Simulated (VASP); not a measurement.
All values below come from revPBE GGA, VASP's PBE PAW potentials (set 64) (plane waves; VASP 6.6.1).

A VASP calculation is set up with these files.

KPOINTS:
```
Automatic mesh
0
Gamma
14 14 14
0 0 0
```

**INCAR**
```
ALGO = Normal
EDIFF = 1E-7
ENCUT = 520
GGA = RE
ISIF = 2
ISMEAR = 1
LASPH = T
LCHARG = F
LMAXMIX = 4
LREAL = F
LWAVE = F
NELM = 100
PREC = Accurate
SIGMA = 0.1
SYSTEM = ZrN
```

### POSCAR
```
ZrN
4.7033950
  0.0000000000   0.4999999931   0.4999999931
  0.4999999931   0.0000000000   0.4999999931
  0.4999999931   0.4999999931   0.0000000000
Zr N
1 1
Direct
  0.0000000000   0.0000000000   0.0000000000
  0.5000000000   0.5000000000   0.5000000000
```

POTCAR, in this order: Zr_sv N (PBE.64 set). Program: vasp_std.

The resulting files:

File OSZICAR:
```
       N       E                     dE             d eps       ncg     rms          rms(c)
DAV:   1     0.127124351038E+03    0.12712E+03   -0.93561E+03  2504   0.139E+03
DAV:   2    -0.159717207704E+02   -0.14310E+03   -0.13609E+03  2920   0.361E+02
DAV:   3    -0.227082116495E+02   -0.67365E+01   -0.66531E+01  3492   0.753E+01
DAV:   4    -0.229756292263E+02   -0.26742E+00   -0.26723E+00  3380   0.139E+01
DAV:   5    -0.229817916330E+02   -0.61624E-02   -0.61618E-02  3392   0.183E+00    0.188E+01
DAV:   6    -0.196236902590E+02    0.33581E+01   -0.18455E+01  3104   0.328E+01    0.772E+00
DAV:   7    -0.195335597124E+02    0.90131E-01   -0.13216E+00  3188   0.882E+00    0.516E+00
DAV:   8    -0.195169327382E+02    0.16627E-01   -0.26052E-01  2952   0.456E+00    0.935E-01
DAV:   9    -0.195099696508E+02    0.69631E-02   -0.69227E-02  3228   0.166E+00    0.447E-01
DAV:  10    -0.195095144581E+02    0.45519E-03   -0.56046E-03  2892   0.794E-01    0.186E-01
DAV:  11    -0.195094991142E+02    0.15344E-04   -0.44271E-04  2932   0.230E-01    0.336E-02
DAV:  12    -0.195094958944E+02    0.32198E-05   -0.96027E-06  3436   0.313E-02    0.671E-03
DAV:  13    -0.195094960026E+02   -0.10816E-06   -0.65620E-07  3060   0.722E-03    0.255E-03
DAV:  14    -0.195094958273E+02    0.17525E-06   -0.11643E-07  1680   0.312E-03    0.433E-04
DAV:  15    -0.195094958004E+02    0.26929E-07   -0.25842E-08  1584   0.171E-03
   1 F= -.19509496E+02 E0= -.19509111E+02  d E =-.115408E-02
```

### OUTCAR
```
------------------------ aborting loop because EDIFF is reached ----------------------------------------
  FORCE on cell =-STRESS in cart. coord.  units (eV):
  Direction    XX          YY          ZZ          XY          YZ          ZX
  --------------------------------------------------------------------------------------
  Total       -1.9953213     -1.9953213     -1.9953213      0.0000000      0.0000000      0.0000000
  in kB     -122.8992067   -122.8992067   -122.8992067      0.0000000      0.0000000      0.0000000
  external PRESSURE =    -122.8992067 kB  Pullay stress =       0.0000000 kB
  volume of cell :       26.01
      direct lattice vectors                 reciprocal lattice vectors
     0.000000000  2.351697468  2.351697468    -0.212612382  0.212612382  0.212612382
     2.351697468  0.000000000  2.351697468     0.212612382 -0.212612382  0.212612382
     2.351697468  2.351697468  0.000000000     0.212612382  0.212612382 -0.212612382
  FREE ENERGIE OF THE ION-ELECTRON SYSTEM (eV)
  ---------------------------------------------------
  free  energy   TOTEN  =       -19.5094958004 eV

  energy  without entropy=      -19.5083417250  energy(sigma->0) =      -19.50911111
```
(Selected blocks of OUTCAR.)

The compound is ZrN in the rock salt structure. This cell is one point of a volume scan, at 1.06 of the reference volume. The electron count is odd and the run is not spin-polarised, which forces a metal.
